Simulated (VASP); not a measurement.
These are PBE GGA, VASP's PBE PAW potentials (set 64) (plane waves; VASP) values and carry that method's errors.

VASP ran on this input.

**KPOINTS**
```
Automatic
0
Gamma
  6 6 1
```

**INCAR**
```
LMAXMIX  =  6   ! l cut-off of mixed one-centre charges
ISMEAR  =  0   ! Gaussian
ISIF  =  2
LORBIT  =  11
LCHARG  =  .FALSE.
SYSTEM  =  Tb
LREAL  =  .FALSE.   ! projection in real space or not
NELM  =  100   ! most electronic steps
SIGMA  =  0.1   ! width (eV)
PREC  =  Accurate
GGA  =  PE
LWAVE  =  .FALSE.
ISPIN  =  2   ! spin-polarised
LASPH  =  .TRUE.   ! aspherical one-centre terms
EDIFF  =  1E-6   ! SCF stop (eV)
ALGO  =  Normal   ! blocked Davidson
ENCUT  =  300   ! plane-wave cut-off (eV)
```

**POSCAR**
```
Tb
33.4998840
  0.1030274911   0.0000000000   0.0000000000
 -0.0515137605   0.0892244284   0.0000000000
  0.0000000000   0.0000000000   0.5000000000
Tb
6
Cartesian
  0.0515137921   0.0297414464   0.4586200000
 -0.0000000615   0.0594829820   0.0413800000
 -0.0000000615   0.0594829820   0.2086200000
  0.0515137921   0.0297414464   0.2913800000
  0.0000000000   0.0000000000   0.1250000000
  0.0000000000   0.0000000000   0.3750000000
```

POTCAR, in this order: Tb (PBE.64 set). Program: vasp_std. The INCAR's line for the spin-polarised start is left out here.

The run wrote:

File OSZICAR:
```
...
DAV:  12    -0.865549026712E+02   -0.89413E+01   -0.92877E+01  4002   0.482E+01    0.377E+02
DAV:  13    -0.687752390071E+02    0.17780E+02   -0.33311E+01  4146   0.314E+01    0.136E+02
DAV:  14    -0.768596988196E+02   -0.80845E+01   -0.11820E+01  3876   0.541E+01    0.148E+02
DAV:  15    -0.734745350868E+02    0.33852E+01   -0.10297E+01  4218   0.204E+01    0.133E+02
DAV:  16    -0.752493388257E+02   -0.17748E+01   -0.44325E+00  3812   0.207E+01    0.116E+02
DAV:  17    -0.730608143692E+02    0.21885E+01   -0.23275E+00  4414   0.777E+00    0.116E+02
DAV:  18    -0.690425313841E+02    0.40183E+01   -0.19917E+00  2916   0.143E+01    0.965E+01
DAV:  19    -0.607388147580E+02    0.83037E+01   -0.79329E+00  3154   0.243E+01    0.664E+01
DAV:  20    -0.566766179347E+02    0.40622E+01   -0.24493E+00  3928   0.135E+01    0.582E+01
DAV:  21    -0.560697623510E+02    0.60686E+00   -0.10036E+00  4202   0.510E+00    0.597E+01
DAV:  22    -0.561344000052E+02   -0.64638E-01   -0.21824E-01  4172   0.170E+00    0.593E+01
DAV:  23    -0.567729717340E+02   -0.63857E+00   -0.18604E-01  3550   0.345E+00    0.607E+01
DAV:  24    -0.579066210034E+02   -0.11336E+01   -0.25771E-01  3114   0.443E+00    0.607E+01
DAV:  25    -0.561256965749E+02    0.17809E+01   -0.29838E-01  2872   0.489E+00    0.607E+01
DAV:  26    -0.530175458740E+02    0.31082E+01   -0.84698E-01  2994   0.124E+01    0.573E+01
DAV:  27    -0.511634809705E+02    0.18541E+01   -0.14547E+00  3156   0.733E+00    0.576E+01
DAV:  28    -0.511932050057E+02   -0.29724E-01   -0.31360E-01  4016   0.278E+00    0.618E+01
DAV:  29    -0.510552989915E+02    0.13791E+00   -0.77922E-02  4154   0.123E+00    0.641E+01
DAV:  30    -0.511208842733E+02   -0.65585E-01   -0.27742E-02  4182   0.681E-01    0.640E+01
DAV:  31    -0.511481015477E+02   -0.27217E-01   -0.67882E-03  4082   0.441E-01    0.637E+01
DAV:  32    -0.508441047585E+02    0.30400E+00   -0.20011E-02  3382   0.936E-01    0.651E+01
DAV:  33    -0.500503107348E+02    0.79379E+00   -0.26793E-01  3230   0.291E+00    0.700E+01
DAV:  34    -0.502526647432E+02   -0.20235E+00   -0.11106E-01  3746   0.215E+00    0.703E+01
DAV:  35    -0.501539729757E+02    0.98692E-01   -0.33001E-02  4110   0.110E+00    0.724E+01
DAV:  36    -0.497674316149E+02    0.38654E+00   -0.62126E-02  3564   0.268E+00    0.748E+01
DAV:  37    -0.500118865163E+02   -0.24445E+00   -0.33036E-02  3884   0.159E+00    0.743E+01
DAV:  38    -0.501061221021E+02   -0.94236E-01   -0.17538E-02  3816   0.101E+00    0.742E+01
DAV:  39    -0.501409663709E+02   -0.34844E-01   -0.31176E-03  4330   0.419E-01    0.743E+01
DAV:  40    -0.500615306715E+02    0.79436E-01   -0.58394E-03  3862   0.683E-01    0.744E+01
DAV:  41    -0.499265140254E+02    0.13502E+00   -0.18030E-02  3874   0.100E+00    0.748E+01
DAV:  42    -0.499687745897E+02   -0.42261E-01   -0.76647E-02  3684   0.222E+00    0.747E+01
DAV:  43    -0.500542266195E+02   -0.85452E-01   -0.67972E-02  3952   0.239E+00    0.767E+01
DAV:  44    -0.499427719757E+02    0.11145E+00   -0.17233E-02  3812   0.972E-01    0.778E+01
DAV:  45    -0.498970144753E+02    0.45758E-01   -0.41422E-02  3756   0.169E+00    0.794E+01
DAV:  46    -0.499992019249E+02   -0.10219E+00   -0.13699E-02  3842   0.709E-01    0.801E+01
DAV:  47    -0.501494657579E+02   -0.15026E+00   -0.59658E-02  3482   0.188E+00    0.776E+01
DAV:  48    -0.502317853714E+02   -0.82320E-01   -0.10478E-01  3496   0.221E+00    0.808E+01
DAV:  49    -0.503015349560E+02   -0.69750E-01   -0.36112E-01  3648   0.557E+00    0.854E+01
DAV:  50    -0.499824172842E+02    0.31912E+00   -0.12801E-01  3844   0.319E+00    0.889E+01
DAV:  51    -0.516257028586E+02   -0.16433E+01   -0.16777E+00  3682   0.101E+01    0.834E+01
DAV:  52    -0.532235050038E+02   -0.15978E+01   -0.16812E+00  3674   0.584E+00    0.799E+01
DAV:  53    -0.533667749791E+02   -0.14327E+00   -0.28011E-01  4054   0.229E+00    0.769E+01
DAV:  54    -0.528385567293E+02    0.52822E+00   -0.16892E-01  4012   0.205E+00    0.749E+01
DAV:  55    -0.530689199466E+02   -0.23036E+00   -0.31574E-02  4054   0.129E+00    0.743E+01
DAV:  56    -0.159373813998E+02    0.37132E+02   -0.32337E+01  3660   0.709E+01    0.666E+01
DAV:  57    -0.309661764605E+02   -0.15029E+02   -0.22832E+01  3678   0.381E+01    0.666E+01
DAV:  58    -0.334794024683E+02   -0.25132E+01   -0.53204E+00  4442   0.195E+01    0.726E+01
DAV:  59    -0.291331786171E+02    0.43462E+01   -0.12945E+00  4402   0.108E+01    0.673E+01
DAV:  60    -0.278782975796E+02    0.12549E+01   -0.16069E+00  4458   0.102E+01    0.732E+01
DAV:  61    -0.191311663098E+02    0.87471E+01   -0.24714E+00  4174   0.223E+01    0.576E+01
DAV:  62    -0.211798890791E+02   -0.20487E+01   -0.32538E+00  3980   0.170E+01    0.690E+01
DAV:  63    -0.117700106039E+02    0.94099E+01   -0.37501E-01  4048   0.116E+01    0.735E+01
DAV:  64    -0.558032046603E+01    0.61897E+01   -0.10021E+00  3920   0.119E+01    0.762E+01
DAV:  65     0.701038606184E+01    0.12591E+02   -0.10498E+00  4098   0.105E+01    0.726E+01
DAV:  66    -0.230590400942E+02   -0.30069E+02   -0.25949E+00  3712   0.134E+01    0.627E+01
DAV:  67    -0.219084367260E+02    0.11506E+01   -0.10934E+00  4076   0.160E+01    0.574E+01
DAV:  68     0.281424880903E+01    0.24723E+02   -0.13719E+00  3940   0.170E+01    0.492E+01
DAV:  69     0.130899158818E+02    0.10276E+02   -0.19404E+00  4378   0.101E+01    0.540E+01
DAV:  70     0.154793292076E+02    0.23894E+01   -0.77660E-01  4492   0.487E+00    0.577E+01
DAV:  71     0.491682904955E+01   -0.10563E+02   -0.17255E+00  4106   0.710E+00    0.650E+01
DAV:  72    -0.105325010345E+02   -0.15449E+02   -0.83389E-01  4156   0.606E+00    0.593E+01
DAV:  73    -0.117108700977E+02   -0.11784E+01   -0.85579E-01  3800   0.705E+00    0.524E+01
DAV:  74    -0.120679109406E+02   -0.35704E+00   -0.29477E-01  4214   0.248E+00    0.479E+01
DAV:  75    -0.139907716334E+02   -0.19229E+01   -0.11444E-01  4308   0.353E+00    0.469E+01
DAV:  76    -0.239365762104E+02   -0.99458E+01   -0.38408E-01  3622   0.819E+00    0.459E+01
DAV:  77    -0.230151127509E+02    0.92146E+00   -0.16016E+00  4002   0.134E+01    0.501E+01
DAV:  78    -0.240708583919E+02   -0.10557E+01   -0.34853E-01  4154   0.410E+00    0.516E+01
DAV:  79    -0.262341619074E+02   -0.21633E+01   -0.16963E+00  3764   0.116E+01    0.349E+01
DAV:  80    -0.274203315288E+02   -0.11862E+01   -0.17027E+00  4036   0.125E+01    0.463E+01
DAV:  81    -0.303343661664E+02   -0.29140E+01   -0.26568E+00  4010   0.204E+01    0.452E+01
DAV:  82    -0.327663768428E+02   -0.24320E+01   -0.64924E-01  3780   0.440E+00    0.481E+01
DAV:  83    -0.318872387170E+02    0.87914E+00   -0.16717E-01  4194   0.434E+00    0.440E+01
DAV:  84    -0.316972063593E+02    0.19003E+00   -0.23327E+00  3784   0.566E+00    0.390E+01
DAV:  85    -0.303299952253E+02    0.13672E+01   -0.27225E-01  3852   0.333E+00    0.400E+01
DAV:  86    -0.489738400178E+02   -0.18644E+02   -0.22939E+00  3858   0.177E+01    0.599E+01
DAV:  87    -0.502760176130E+02   -0.13022E+01   -0.21563E+00  3670   0.101E+01    0.672E+01
DAV:  88    -0.518050093361E+02   -0.15290E+01   -0.89649E-01  3964   0.601E+00    0.667E+01
DAV:  89    -0.527089377649E+02   -0.90393E+00   -0.43202E-01  4072   0.524E+00    0.648E+01
DAV:  90    -0.548816461941E+02   -0.21727E+01   -0.18927E+00  3942   0.879E+00    0.538E+01
DAV:  91    -0.565562266075E+02   -0.16746E+01   -0.41521E+00  3584   0.204E+01    0.572E+01
DAV:  92    -0.562390458619E+02    0.31718E+00   -0.85106E-01  3908   0.760E+00    0.453E+01
DAV:  93    -0.567107953814E+02   -0.47175E+00   -0.56657E-01  3878   0.474E+00    0.429E+01
DAV:  94    -0.564605666507E+02    0.25023E+00   -0.18512E-01  3746   0.371E+00    0.448E+01
DAV:  95    -0.563948277237E+02    0.65739E-01   -0.45035E-02  4126   0.210E+00    0.436E+01
DAV:  96    -0.559080481609E+02    0.48678E+00   -0.40915E+00  3444   0.167E+01    0.270E+01
DAV:  97    -0.554337623329E+02    0.47429E+00   -0.16574E+00  3414   0.105E+01    0.173E+01
DAV:  98    -0.557843589088E+02   -0.35060E+00   -0.62454E-01  3848   0.598E+00    0.139E+01
DAV:  99    -0.556856937465E+02    0.98665E-01   -0.27983E-01  3700   0.445E+00    0.118E+01
DAV: 100    -0.557823783228E+02   -0.96685E-01   -0.29594E-01  4034   0.327E+00
   1 F= -.55782378E+02 E0= -.55653840E+02  d E =-.257076E+00  mag=    38.2517
```

OUTCAR:
```
------------------------ aborting loop EDIFF was not reached (unconverged)  ----------------------------
  FORCE on cell =-STRESS in cart. coord.  units (eV):
  Direction    XX          YY          ZZ          XY          YZ          ZX
  --------------------------------------------------------------------------------------
  Total      -23.2157389    -23.2157409    -11.1194493      0.0000039      0.0000000     -0.0000000
  in kB     -215.2565032   -215.2565215   -103.0996159      0.0000360      0.0000000     -0.0000000
  external PRESSURE =    -177.8708802 kB  Pullay stress =       0.0000000 kB
  volume of cell :      172.80
      direct lattice vectors                 reciprocal lattice vectors
     3.451409000  0.000000000  0.000000000     0.289736742  0.167279628  0.000000000
    -1.725705000  2.989008000  0.000000000     0.000000000  0.334559158  0.000000000
     0.000000000  0.000000000 16.749942000     0.000000000  0.000000000  0.059701699
 POSITION                                       TOTAL-FORCE (eV/Angst)
 -----------------------------------------------------------------------------------
      1.72571      0.99634     15.36372        -0.000000      0.000000      0.316836
     -0.00000      1.99267      1.38623         0.000000     -0.000000     -0.316836
     -0.00000      1.99267      6.98875         0.000000     -0.000000      0.316836
      1.72571      0.99634      9.76120        -0.000000      0.000000     -0.316836
      0.00000      0.00000      4.18749         0.000000     -0.000000      0.000000
      0.00000      0.00000     12.56246         0.000000     -0.000000      0.000000
 -----------------------------------------------------------------------------------
    total drift:                               -0.000000      0.000000      0.000000
  FREE ENERGIE OF THE ION-ELECTRON SYSTEM (eV)
  ---------------------------------------------------
  free  energy   TOTEN  =       -55.7823783228 eV

  energy  without entropy=      -55.5253019299  energy(sigma->0) =      -55.65384013

 total charge

# of ion       s       p       d       f       tot
--------------------------------------------------
    1        2.092   5.574   0.602   8.296  16.563
    2        2.092   5.574   0.602   8.296  16.563
    3        2.092   5.574   0.602   8.296  16.563
    4        2.092   5.574   0.602   8.296  16.563
    5        2.094   5.577   0.599   7.558  15.828
    6        2.094   5.577   0.599   7.558  15.828
--------------------------------------------------
tot         12.554  33.448   3.604  48.302  97.908

 magnetization (x)

# of ion       s       p       d       f       tot
--------------------------------------------------
    1        0.003  -0.025   0.142   5.504   5.623
    2        0.003  -0.025   0.142   5.504   5.623
    3        0.003  -0.025   0.142   5.504   5.623
    4        0.003  -0.025   0.142   5.504   5.623
    5        0.004  -0.023   0.165   6.232   6.377
    6        0.004  -0.023   0.165   6.232   6.377
--------------------------------------------------
tot          0.019  -0.147   0.896  34.479  35.247
```
(Selected blocks of OUTCAR.)

File stdout:
```
...
DAV:  81    -0.303343661664E+02   -0.29140E+01   -0.26568E+00  4010   0.204E+01    0.452E+01
DAV:  82    -0.327663768428E+02   -0.24320E+01   -0.64924E-01  3780   0.440E+00    0.481E+01
DAV:  83    -0.318872387170E+02    0.87914E+00   -0.16717E-01  4194   0.434E+00    0.440E+01
DAV:  84    -0.316972063593E+02    0.19003E+00   -0.23327E+00  3784   0.566E+00    0.390E+01
DAV:  85    -0.303299952253E+02    0.13672E+01   -0.27225E-01  3852   0.333E+00    0.400E+01
DAV:  86    -0.489738400178E+02   -0.18644E+02   -0.22939E+00  3858   0.177E+01    0.599E+01
DAV:  87    -0.502760176130E+02   -0.13022E+01   -0.21563E+00  3670   0.101E+01    0.672E+01
DAV:  88    -0.518050093361E+02   -0.15290E+01   -0.89649E-01  3964   0.601E+00    0.667E+01
DAV:  89    -0.527089377649E+02   -0.90393E+00   -0.43202E-01  4072   0.524E+00    0.648E+01
DAV:  90    -0.548816461941E+02   -0.21727E+01   -0.18927E+00  3942   0.879E+00    0.538E+01
DAV:  91    -0.565562266075E+02   -0.16746E+01   -0.41521E+00  3584   0.204E+01    0.572E+01
DAV:  92    -0.562390458619E+02    0.31718E+00   -0.85106E-01  3908   0.760E+00    0.453E+01
DAV:  93    -0.567107953814E+02   -0.47175E+00   -0.56657E-01  3878   0.474E+00    0.429E+01
DAV:  94    -0.564605666507E+02    0.25023E+00   -0.18512E-01  3746   0.371E+00    0.448E+01
DAV:  95    -0.563948277237E+02    0.65739E-01   -0.45035E-02  4126   0.210E+00    0.436E+01
DAV:  96    -0.559080481609E+02    0.48678E+00   -0.40915E+00  3444   0.167E+01    0.270E+01
DAV:  97    -0.554337623329E+02    0.47429E+00   -0.16574E+00  3414   0.105E+01    0.173E+01
DAV:  98    -0.557843589088E+02   -0.35060E+00   -0.62454E-01  3848   0.598E+00    0.139E+01
DAV:  99    -0.556856937465E+02    0.98665E-01   -0.27983E-01  3700   0.445E+00    0.118E+01
DAV: 100    -0.557823783228E+02   -0.96685E-01   -0.29594E-01  4034   0.327E+00

 -----------------------------------------------------------------------------
|                                                                             |
|           W    W    AA    RRRRR   N    N  II  N    N   GGGG   !!!           |
|           W    W   A  A   R    R  NN   N  II  NN   N  G    G  !!!           |
|           W    W  A    A  R    R  N N  N  II  N N  N  G       !!!           |
|           W WW W  AAAAAA  RRRRR   N  N N  II  N  N N  G  GGG   !            |
|           WW  WW  A    A  R   R   N   NN  II  N   NN  G    G                |
|           W    W  A    A  R    R  N    N  II  N    N   GGGG   !!!           |
|                                                                             |
|     The electronic self-consistency was not achieved in the given           |
|     number of steps (NELM). The forces and other quantities evaluated       |
|     might not be reliable so examine the results carefully. If you find     |
|     spurious results, we suggest increasing NELM, if you were close to      |
|     convergence or switching to a different ALGO or adjusting the           |
|     density mixing parameters otherwise.                                    |
|                                                                             |
 -----------------------------------------------------------------------------

   1 F= -.55782378E+02 E0= -.55653840E+02  d E =-.257076E+00  mag=    38.2517
```

The run did not converge; its last values are not results.

At this cut-off the stress carries a Pulay error, which pulls relaxed volumes low. The run has a spin-polarised start.

The structure comes from a computed database's Tb entry; how it stands against other phases isn't given here. The cell was not relaxed at this level, and its volume differs by -5.9 % from the start's. The k-mesh is coarse (spacing up to 0.38 per Å, 2π included), so the numbers may not be converged in it.
